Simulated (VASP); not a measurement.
Data:

```yaml
crystal:
  lattice:
    - [0.00000, 2.71371, 2.71371]
    - [2.71371, 0.00000, 2.71371]
    - [2.71371, 2.71371, 0.00000]
  atoms:
    - { symbol: Ca, position: [0.00000, 0.00000, 0.00000] }
    - { symbol: F, position: [0.25000, 0.25000, 0.25000] }
    - { symbol: F, position: [0.75000, 0.75000, 0.75000] }
```

Level of theory: PBEsol GGA, VASP's PBE PAW potentials (set 64) (plane waves; VASP). Run with 600 eV cut-off, 6×6×6 Γ-centred mesh, Gaussian smearing of 0.050 eV, potentials Ca_sv F.

Stress in GPa, positive for a compressed cell; the cube axes lie along x, y and z, and the ions stay on their sites.

```json
[
 {"strain": "none", "σxx": "-0.11", "σyy": "-0.11", "σzz": "-0.11"},
 {"strain": "εxx = -0.5 %, εzz = -0.5 %", "σxx": "0.98", "σyy": "0.38", "σzz": "0.98"},
 {"strain": "εzz = -1.0 %", "σxx": "0.39", "σyy": "0.39", "σzz": "1.59"},
 {"strain": "εxx = +1.0 %", "σxx": "-1.73", "σyy": "-0.57", "σzz": "-0.57"}
]
```

Problem. Fit C11 and C12 to these rows, and predict the stress for εxx = -3.0 %, εzz = -3.0 %.

Solution. Least squares on Δσ_i = −C11 ε_i − C12 (ε_j + ε_k) over all components shown gives C11 = 167 GPa and C12 = 48 GPa, and so σxx, σyy, σzz = 6.35, 2.80, 6.35 GPa. The run gave 7.28, 3.44, 7.28 GPa; the difference holds the non-linear terms and numerical noise.

Left out are shears, moved atoms, failed runs and, from the fit, strains over 2.5 %.

The compound is CaF2 in the fluorite structure.
